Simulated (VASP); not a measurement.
SnO$_{2}$ (rutile): the PBEsol gap over mesh and path against the volume, with shape and ions relaxed at each volume; PBEsol's own equilibrium is at 12.211 Å³/atom. VASP (PAW), 520 eV cut-off, 5×5×8 Γ-centred mesh, Gaussian smearing of 0.050 eV, potentials Sn_d O.  Fit the value as a straight line in ln V.

| V (Å³/atom) | PBEsol gap over mesh and path (eV) |
|---|---|
| 11.112 | 1.932 |
| 11.478 | 1.548 |
| 11.845 | 1.197 |
| 12.211 | 0.878 |
| 12.577 | 0.598 |
| 12.944 | 0.355 |

### Question
Fit the rows as the text says and predict the value at 10.746.

### Answer
The slope against ln V is -10.37 eV, the volume deformation potential of this gap. The line misses the rows by up to 0.045 and gives 2.239 at 10.746. The run gave 2.349, +0.110 from the line, so the form doesn't hold that far.

Left out are failed runs and those whose mesh is unfit for this quantity.

The compound is SnO2 in the rutile structure.
